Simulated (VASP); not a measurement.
# GaBrCl₂: screened Coulomb integrals of an active space by constrained RPA

GaBrCl₂, molecule in box, 4 atoms in the cell.

| Functional | Screened U within a state, mean (eV) | Screened U' between states, mean (eV) | Screened J (eV) | Bare U within a state, mean (eV) | Bare U' between states, mean (eV) | Time (s) |
|---|---|---|---|---|---|---|
| LDA | 6.16 | 5.06 | 0.15 | 8.83 | 6.77 | 563 |
| PBE | 6.18 | 5.03 | 0.14 | 8.84 | 6.71 | 797 |
| r2SCAN | 6.50 | 5.24 | 0.15 | 9.05 | 6.79 | 976 |
| PBE0 | 6.65 | 5.29 | 0.14 | 8.87 | 6.56 | 938 |
| HSE06 | 6.48 | 5.15 | 0.14 | 8.89 | 6.58 | 990 |

Limits: the cutoff lies under the usual one of these potentials, so the numbers hold a basis-set error; rows 1, 2, 3: the periodic box is only 7.2 Å wide at its narrowest and no larger one was tried; rows 4, 5: the periodic box is only 7.2 Å wide at its narrowest and no larger one was tried, which matters most for the diffuse empty states among the targets.

## Input of the first row

INCAR.step1:
```
SYSTEM = GaBrCl2
  ENCUT = 350
  PREC = Accurate
  ISMEAR = -1
  SIGMA = 0.02
  LASPH = .True.
  EDIFF = 1E-7
  GGA = CA
  ALGO = Normal
  NELM = 150
  LWAVE = .True.
  LCHARG = .False.
```

INCAR.step2, as INCAR.step1 but for:
```
- ALGO = Normal
- NELM = 150
+ ALGO = Exact
+ NELM = 1
+ NBANDS = 137
+ LOPTICS = .True.
```

INCAR.step3:
```
SYSTEM = GaBrCl2
  ENCUT = 350
  PREC = Accurate
  ISMEAR = -1
  SIGMA = 0.02
  LASPH = .True.
  GGA = CA
  ALGO = CRPA
  NBANDS = 140
  ENCUTGW = 90
  PRECFOCK = Fast
  LOCALIZED_BASIS = BLOCH
  LWAVE = .False.
  LCHARG = .False.
  NCRPA_BANDS = 17 18
  NTARGET_STATES = 17 18
```

KPOINTS:
```
k-points
0
Gamma
  1 1 1
```

POSCAR:
```
GaBrCl2
1.0
    7.1600000000      0.0000000000      0.0000000000
    0.0000000000      8.7200000000      0.0000000000
    0.0000000000      0.0000000000      7.8000000000
Cl Ga Br
2 1 1
Direct
    0.6508379900      0.5563245300      0.6794935900
    0.4139664900      0.2868291200      0.3953782100
    0.4734357500      0.5154071100      0.4676346100
    0.3491620100      0.7131708800      0.3205064100
```

Commands (each step's output is kept before the next begins):
```
cat potpaw_LDA.64/Cl_GW/POTCAR potpaw_LDA.64/Ga_d_GW/POTCAR potpaw_LDA.64/Br_GW/POTCAR > POTCAR
cp INCAR.step1 INCAR
mpirun -np 4 vasp_std > vasp.out
cp INCAR.step2 INCAR
mpirun -np 4 vasp_std > vasp.out
cp INCAR.step3 INCAR
mpirun -np 4 vasp_std > vasp.out
```

Changes of the last row against the first:
```
(all steps)
- GGA = CA
+ GGA = PE
+ LHFCALC = True
+ HFSCREEN = 0.2
- cat potpaw_LDA.64/Cl_GW/POTCAR potpaw_LDA.64/Ga_d_GW/POTCAR potpaw_LDA.64/Br_GW/POTCAR > POTCAR
+ cat potpaw_PBE.64/Cl_GW/POTCAR potpaw_PBE.64/Ga_d_GW/POTCAR potpaw_PBE.64/Br_GW/POTCAR > POTCAR
```

VASP 6.6.1 took 563 s on 4 cores (Intel Xeon Platinum 8488C (Sapphire Rapids)), a shared host.
